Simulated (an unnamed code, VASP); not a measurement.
## TePtSe in two plane-wave programs

Wanted: the spread between two codes on one cell, functional and k mesh. The cell is taken from a series of runs on this material, whose earlier steps may have relaxed, scaled, displaced or heated it; both programs get it as it stands.

Main program and level: unnamed code; plane waves, with VASP 6.6.1 beside it; PBEsol.

**1. Set-up**

The cell holds 3 atoms: 1 Pt, 1 Se and 1 Te. Its edges and angles: a = 3.879 Å, b = 3.850 Å, c = 30.000 Å, α = 90.0°, β = 90.0°, γ = 120.2°. Vacuum lies along c.

**2. The unnamed code: zone-centre phonons, PBEsol, pair 1**

The unnamed code runs on its PAW soft_1 files.

Second derivatives magnify differences that forces hide, and they need a tight electronic threshold.

Contents of input.yaml:

```yaml
crystal:
  lattice:
    - [3.8789908135, 0.0, 0.0]
    - [-1.9394954068, 3.3260441441, 0.0]
    - [0.0, 0.0, 30.0]
  atoms:
    - { symbol: Pt, position: [0.0001358759, 0.0002717518, 0.3335731682] }
    - { symbol: Se, position: [0.3343086455, 0.668617291, 0.3757022929] }
    - { symbol: Te, position: [0.6655554786, 0.3311109572, 0.2873912055] }
  periodic: [true, true, false]
kpoints:
  mp_grid: { grid: [9, 9, 1] }
hamiltonian:
  xc: pbesol
  pseudopotentials: { kind: paw, paw: { folder: soft_1 }, xc_functional: pbe }
scf:
  occupations: { method: fixed }
output:
  eigenvalues: true
phonons:
  method: dfpt
```

Command:

```
$ dft run input.yaml --threads 4 --pin off --max-ram 16384MiB --backend cpu --events-out ev --progress --plain --runs-dir out
```

Numbers of over 12 decimals in the logs are rounded to 6 here.

The log of the run:

```text
zone centre: on kpoints.mp_grid the ground state, and the responses unless they are solved on pairs of k-points, stand on 25 of the mesh's 81 k-points, reduced under 2 symmetry operations, with k and −k counted as one. Each operation leaves every solved displacement unchanged or reverses it
Engine: dft, aarch64-unknown-linux-gnu
Pseudopotentials: kind: paw
Pseudopotential: Pt, paw, valence charge 18, recommended cutoff 420 eV (normal), soft_1/Pt.paw
Pseudopotential: Se, paw, valence charge 16, recommended cutoff 420 eV (normal), soft_1/Se.paw
Pseudopotential: Te, paw, valence charge 16, recommended cutoff 420 eV (normal), soft_1/Te.paw
Functional definition: PBEsol
  exchange = pbesol_x
  correlation = pbesol_c
Crystal: 3 atoms, lattice volume = 387.051 Å³
Basis set: ecut = 420 eV, 7609 PW (Γ), exchange–correlation on 54×54×432 points (8 copies of the dense FFT grid, shifted against one another)
Bands: 30, of which v1, the nominal top of the filled ones, is band 25 counted from 1 (24 counted from 0)
Symmetry: 2 space group operations
k-points: 25 of 81 (time reversal used)
Non-local potential: Pt, projectors of the file, l = 0: 3, l = 1: 2, l = 2: 2, l = 3: 1
Non-local potential: Se, projectors of the file, l = 0: 2, l = 1: 2, l = 2: 3, l = 3: 1
Non-local potential: Te, projectors of the file, l = 0: 2, l = 1: 2, l = 2: 2, l = 3: 1
PAW form: soft (Blöchl's): semilocal exchange-correlation on the pseudo side does not see the compensation charge
PAW frozen core: Pt, regenerated for the run's functional, and the local potential with it (the file was generated under x = pbe(κ = 0.804, μ = 0.219515), c = pbe(β = 0.066725))
PAW frozen core: Se, regenerated for the run's functional, and the local potential with it (the file was generated under x = pbe(κ = 0.804, μ = 0.219515), c = pbe(β = 0.066725))
PAW frozen core: Te, regenerated for the run's functional, and the local potential with it (the file was generated under x = pbe(κ = 0.804, μ = 0.219515), c = pbe(β = 0.066725))
PAW one-centre angular grid: Pt, 590 points (default); XC on 64 Gauss nodes
PAW one-centre angular grid: Se, 590 points (default); XC on 64 Gauss nodes
PAW one-centre angular grid: Te, 590 points (default); XC on 64 Gauss nodes
Initial density: superposition of atomic densities (neutral atoms: chi_scale 0, normalization atom)
Initial wavefunctions: pseudopotential atomic-orbital guess
Functional: x = pbesol(κ = 0.804, μ = 0.123457), c = pbesol(β = 0.046)
SCF iter   1: F=—  HF=-24712.896919 eV  |F-HF|=—  |Δ(HF+E_count)|=         —  Δρ=2.91e-2  dr2=3.84e0  ethr=3.10e-3  ⟨swp⟩=7.1  Hψ=3371  notcnv=0  defer=73
preconditioner: auto → Resta (q_TF=auto, 1.940 Å⁻¹)  ε∞=2.0  [insulator: Δε(μ)=1.536 eV  Ē_g=8.950 eV  n_scr=48 (ndim 8)  ℏωp=8.9 eV  f_vac=0.780  ε∞_Penn≈2.0  vacuum switching on, ρ_ref=5.8e-3 e/Å³]
SCF iter   2: F=—  HF=-24712.802097 eV  |F-HF|=—  |Δ(HF+E_count)|=   9.48e-2  Δρ=1.92e-2  dr2=5.39e0  ethr=3.10e-3  ⟨swp⟩=4.3  Hψ=2032  notcnv=0  defer=75
SCF iter   3: F=—  HF=-24712.248198 eV  |F-HF|=—  |Δ(HF+E_count)|=   5.54e-1  Δρ=8.46e-3  dr2=1.05e0  ethr=3.10e-3  ⟨swp⟩=4.1  Hψ=1507  notcnv=0  defer=75
SCF iter   4: F=—  HF=-24712.157299 eV  |F-HF|=—  |Δ(HF+E_count)|=   9.09e-2  Δρ=6.28e-3  dr2=8.00e-2  ethr=2.10e-3  ⟨swp⟩=3.6  Hψ=1151  notcnv=0  defer=75
SCF iter   5: F=—  HF=-24712.141687 eV  |F-HF|=—  |Δ(HF+E_count)|=   1.56e-2  Δρ=1.66e-3  dr2=2.14e-2  ethr=1.60e-4  ⟨swp⟩=3.0  Hψ=1203  notcnv=0  defer=75
SCF iter   6: F=—  HF=-24712.140292 eV  |F-HF|=—  |Δ(HF+E_count)|=   1.39e-3  Δρ=2.95e-4  dr2=7.32e-4  ethr=4.28e-5  ⟨swp⟩=3.7  Hψ=1116  notcnv=0  defer=75
SCF iter   7: F=—  HF=-24712.140349 eV  |F-HF|=—  |Δ(HF+E_count)|=   5.70e-5  Δρ=9.90e-5  dr2=9.76e-5  ethr=1.46e-6  ⟨swp⟩=3.9  Hψ=1763  notcnv=0  defer=75
SCF iter   8: F=—  HF=-24712.140357 eV  |F-HF|=—  |Δ(HF+E_count)|=   7.06e-6  Δρ=3.31e-5  dr2=2.33e-5  ethr=1.95e-7  ⟨swp⟩=2.4  Hψ=1154  notcnv=0  defer=75
SCF iter   9: F=—  HF=-24712.140365 eV  |F-HF|=—  |Δ(HF+E_count)|=   8.74e-6  Δρ=1.23e-5  dr2=2.04e-6  ethr=4.66e-8  ⟨swp⟩=2.0  Hψ=1041  notcnv=0  defer=75
SCF iter  10: F=—  HF=-24712.140462 eV  |F-HF|=—  |Δ(HF+E_count)|=   9.69e-5  Δρ=4.36e-6  dr2=2.27e-7  ethr=4.07e-9  ⟨swp⟩=3.1  Hψ=1242  notcnv=0  defer=74
SCF iter  11: F=—  HF=-24712.140462 eV  |F-HF|=—  |Δ(HF+E_count)|=   3.93e-9  Δρ=1.57e-6  dr2=2.30e-8  ethr=4.54e-10  ⟨swp⟩=3.2  Hψ=1214  notcnv=0  defer=74
SCF iter  12: F=—  HF=-24712.140462 eV  |F-HF|=—  |Δ(HF+E_count)|=   1.13e-9  Δρ=8.19e-7  dr2=4.41e-9  ethr=4.60e-11  ⟨swp⟩=3.3  Hψ=1330  notcnv=0  defer=74
SCF iter  13: F=—  HF=-24712.140462 eV  |F-HF|=—  |Δ(HF+E_count)|=  3.64e-11  Δρ=1.82e-7  dr2=1.97e-10  ethr=8.82e-12  ⟨swp⟩=3.2  Hψ=1238  notcnv=0  defer=74
SCF iter  14: F=-24712.140462 eV  HF=-24712.140462 eV  |F-HF|=0.00e0  |Δ(HF+E_count)|=  4.00e-10  Δρ=4.67e-8  dr2=2.29e-11  ethr=1.00e-12  ⟨swp⟩=30.0  Hψ=7847  notcnv=0
SCF 1 converged in 14 iterations: F = -24712.140462 eV  dr2 = 2.29e-11
  greatest PAW one-centre occupation: 1.000 electrons in one spin orbital (limit 2), on the Pt atom at site 0 (counted from 0), in its partial waves of l = 0
DFPT response loops at Γ: preconditioner auto → none (the input reference at scf.mixing.eps_inf says where Resta's filter doesn't serve); β = 0.50; Broyden in place of MSR1
SCF converged after 14 iterations
Free energy (F): -24712.140462 eV
Harris-Foulkes:  -24712.140462 eV  (|F-HF|=0.00e0)
Internal energy: -24712.140462 eV  (E = F + TS)
E sigma→0 (E₀):  -24712.140462 eV
Fermi energy:    -5.248796 eV
--- Per-component energies (eV) ---
  E_band       = -1725.283023
  E_kinetic    = 879.854069
  E_local      = -114116.033153  (includes V_loc(G=0)·N_el)
  E_nonlocal   = -77.202564
  E_hartree    = 56478.970415
  E_xc         = -436.814494
  E_vxc        = -462.721198  (∫ρ·V_xc dr)
  E_paw        = -16026.510185  (= ΣΔE_a)
  E_vpaw       = -907.121014  (= ΣTr[D̂ρ^β])
  E_aug_tail   = 0.000832  (compensation charges beyond the density's cutoff)
  E_ewald      = 48583.924323
  E_core_change = 1.670294  (= ΣΔE_core)
  E_smearing   = -0.000000  (= −TS)
  E_closure    = 0.000000  (closes the sum)
  Σ components = -24712.140462   (vs F -24712.140462, Δ=0.00e0)
--- Band table (eV; the first three rows and the last of 25) ---
  k-point 0: bands = [... 21 lower, -6.9249, -5.8216, -5.3232, -5.2488, -2.4815, -2.4749, -1.3686 (-1.3687°), -0.3852, ... 1 higher]
  k-point 1: bands = [... 21 lower, -7.1936, -5.7234, -5.4401, -5.3906, -3.3423, -2.6928, -0.9580 (-0.9585°), -0.0620, ... 1 higher]
  k-point 2: bands = [... 21 lower, -7.6877, -6.0669, -5.7480, -5.4020, -4.2350, -2.9222, -0.4186 (-0.4187°), -0.2787, ... 1 higher]
  k-point 24: bands = [... 21 lower, -7.9484, -7.0839, -6.9103, -5.7593, -4.1449, -3.3735, -0.0199 (-0.0199°), 0.7439, ... 1 higher]
  ° read free of the cell's end (the report's vacuum.weakly_bound_levels)
--- Phonons (Γ-DFPT): 9 representative perturbations + reference, on 25 of 81 k-points (Σ response iterations 42) ---
  k mesh reduced under 2 symmetry operations, with k and −k counted as one. Each operation leaves every solved displacement unchanged or reverses it
  ASR residual: 1.393e-4 → 0.000e0 eV/Å²; symmetrization residual: 3.482e-5 eV/Å²
  ASR residual per site (eV/Å²): 1.39e-4 5.19e-5 8.28e-5
  Γ frequencies (cm⁻¹): 0.00 0.00 0.00 150.57 151.68 172.83 195.03 196.85 208.34
  non-analytic LO–TO correction: not included (Born effective charges unavailable; polar crystals: no LO–TO splitting at Γ)
```

Run time: 2 min. Hardware: 4 threads of Arm Neoverse V1, shared host; peak memory 1.5 GiB.

Reading the cycles: dr2 is the Hartree energy of the density residual (eV), the measure of convergence; HF is the Harris–Foulkes estimate of the energy, which meets the free energy F at convergence.

[end of part 1 of 3]

[Lines on the potential files, build, host, timing and source positions are cut from VASP's logs without a mark.]

[Logs are printed without paths, hosts, clocks, repeated set-up lines and the standing remarks that a program may print on its own settings, such as how far it seeks lower states.]

[Hosts, paths, dates, database ids (printed as entryN), source tags and the programs' standing remarks are cut or masked in the printed files.]

[VASP runs that did not converge can be left out without a line of their own.]
